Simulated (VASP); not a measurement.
Method: PBE GGA, VASP's PBE PAW potentials (set 64) (plane waves; VASP).

A VASP calculation is set up with these files.

**KPOINTS**
```
Automatic mesh
0
Gamma
4 10 1
0 0 0
```

### POSCAR
```
Pt(211) slab
1.0
  6.8705662287   0.0000000000   0.0000000000
  0.0000000000   2.8048974085   0.0000000000
  0.0000000000   0.0000000000  29.7534609457
Pt
18
Cart
  4.7384177805   0.7012243521   8.2118488464
  0.1102197038   2.1036730564   8.7569619479
  2.3087590821   0.7012243521   9.4486459060
  4.5123229246   2.1036730564  10.5194501891
  6.8553444308   0.7012243521  11.2068225375
  2.2179897911   2.1036730564  12.0367838963
  4.5242850442   0.7012243521  12.8725074413
  6.8427299682   2.1036730564  13.6510851503
  2.2644233835   0.7012243521  14.4897806584
  4.6061428452   2.1036730564  15.2636802873
  0.0278362605   0.7012243521  16.1023757954
  2.3462811845   2.1036730564  16.8809535044
  4.6525764376   0.7012243521  17.7166770494
  0.0152217979   2.1036730564  18.5466384082
  2.3582433041   0.7012243521  19.2340107566
  4.5618071466   2.1036730564  20.3048150397
  6.7603465249   0.7012243521  20.9964989978
  2.1321484482   2.1036730564  21.5416120993
```

**INCAR**
```
ALGO = Normal
DIPOL = 0.5 0.5 0.5
EDIFF = 1E-6
ENCUT = 400
GGA = PE
IDIPOL = 3
ISMEAR = 1
LASPH = .True.
LCHARG = .False.
LDIPOL = .True.
LMAXMIX = 6
LORBIT = 11
LREAL = Auto
LVHAR = .True.
LWAVE = .False.
NELM = 100
NELMIN = 4
PREC = Normal
SIGMA = 0.1
SYSTEM = Pt(211) slab
```

POTCAR, in this order: Pt (PBE.64 set). Program: vasp_std. Read from the step before: WAVECAR.

Unless said otherwise, spin-orbit coupling is left out, though it shifts the bands of the heavy elements here.

**Question.** Predict the energy per atom (σ→0), band gap (on the k-mesh).

**Answer.** 
```json
{
  "energy per atom (σ→0)": "-5.872 eV/atom",
  "band gap (on the k-mesh)": "none (metal, semimetal or under 0.01 eV)"
}
```

OSZICAR:
```
...
DAV:   6    -0.105698200428E+03    0.73796E-06   -0.25614E-04  4472   0.775E-02    0.593E-02
DAV:   7    -0.105698184410E+03    0.16017E-04   -0.46347E-05  4308   0.362E-02    0.271E-02
DAV:   8    -0.105698192568E+03   -0.81575E-05   -0.24229E-05  4332   0.238E-02    0.416E-02
DAV:   9    -0.105698189641E+03    0.29272E-05   -0.14789E-05  3912   0.185E-02    0.337E-02
DAV:  10    -0.105698185273E+03    0.43675E-05   -0.11107E-05  3168   0.141E-02    0.170E-02
DAV:  11    -0.105698184057E+03    0.12157E-05   -0.28082E-06  2476   0.927E-03    0.693E-03
DAV:  12    -0.105698184121E+03   -0.63726E-07   -0.85582E-07  2180   0.397E-03
   1 F= -.10569818E+03 E0= -.10569548E+03  d E =-.812197E-02
```

The cell is a thin slab with vacuum, built from Pt (fcc): (211) face.
